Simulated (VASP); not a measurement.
These are PBE GGA, VASP's PBE PAW potentials (set 64) (plane waves; VASP) values and carry that method's errors.

Gaps are without spin-orbit coupling.

### Question
Order these relaxed crystals by band gap, smallest first: PtSe2, P-3m1 (164); CdI2, P-3m1 (164); Be2C, Fm-3m (225); TlBr, Pm-3m (221).

### Answer
PtSe2, P-3m1 (164) (0.57 eV), Be2C, Fm-3m (225) (1.16 eV), TlBr, Pm-3m (221) (1.99 eV), CdI2, P-3m1 (164) (2.40 eV)

The cells were relaxed with PBE without a dispersion correction, which leaves the layers of PtSe2 and CdI2 too far apart. PtSe2's gap comes from this: its c axis relaxes to 6.06 Å, from a start at 5.08 Å, while real bulk PtSe2 is a semimetal.
